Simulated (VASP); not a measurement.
Level of theory: PBE0 hybrid, VASP's PBE PAW potentials (set 64) (plane waves; VASP).

VASP ran on this input.

File KPOINTS:
```
Automatic mesh
0
gamma
 6 6 6
```

### POSCAR
```
InP
1
    0.0000000000     2.9115330000     2.9115330000
    2.9115330000     0.0000000000     2.9115330000
    2.9115330000     2.9115330000     0.0000000000
In P
1 1
Direct
  0.0000000000   0.0000000000   0.0000000000
  0.2500000000   0.2500000000   0.2500000000
```

**INCAR**
```
! general
SYSTEM   = InP
PREC     = Accurate
ENCUT    = 300   ! plane-wave cut-off (eV)
LREAL    = .FALSE.
LASPH    = .TRUE.   ! aspherical one-centre terms
ISYM     = 3

! electronic loop
EDIFF    = 1E-6   ! SCF stop (eV)
NELM     = 100
ALGO     = Normal
LMAXMIX  = 4   ! l cut-off of mixed one-centre charges

! smearing
ISMEAR   = 0
SIGMA    = 0.02

! functional
GGA      = PE   ! PBE
LHFCALC  = .TRUE.
AEXX     = 0.25
HFRCUT   = -1
PRECFOCK = Fast

! ions
ISIF     = 2   ! forces and stress, cell fixed

! output
LWAVE    = .FALSE.
LCHARG   = .FALSE.
```

POTCAR, in this order: In_d P (PBE.64 set). Program: vasp_std.

At this cut-off the stress carries a Pulay error, which pulls relaxed volumes low. Gaps are read on the run's mesh, which can miss a band edge. Unless said otherwise, spin-orbit coupling is left out, though it shifts the bands of the heavy elements here.

Question: What does the run give for the energy per atom (σ→0), pressure, band gap (on the k-mesh)?

Answer: 
The energy per atom (σ→0) comes out as -5.430 eV/atom. The band gap (on the k-mesh) is 2.24 eV and the pressure is 2.41 GPa.

**OSZICAR**
```
...
DAV:  14    -0.108604390334E+02   -0.20491E-04   -0.20663E-05   506   0.391E-02    0.146E-01
DAV:  15    -0.108604533592E+02   -0.14326E-04   -0.81448E-06   496   0.202E-02    0.901E-02
DAV:  16    -0.108604617725E+02   -0.84133E-05   -0.33421E-06   486   0.120E-02    0.558E-02
DAV:  17    -0.108604663823E+02   -0.46097E-05   -0.15181E-06   462   0.804E-03    0.348E-02
DAV:  18    -0.108604688364E+02   -0.24541E-05   -0.69084E-07   358   0.547E-03    0.216E-02
DAV:  19    -0.108604701162E+02   -0.12798E-05   -0.36790E-07   318   0.430E-03    0.136E-02
DAV:  20    -0.108604707884E+02   -0.67216E-06   -0.17286E-07   248   0.309E-03
   1 F= -.10860471E+02 E0= -.10860471E+02  d E =-.650311E-11
```

The structure is zinc-blende InP from a computed database's entry, with the cell rescaled, so the pressure and gap belong to this set volume and not to the equilibrium one; how the phase stands against other phases isn't given here. The cell was not relaxed at this level. The run is one of a series of settings (KPOINTS 6×6×6 Γ-centred mesh against the base run), some of them coarse on purpose.
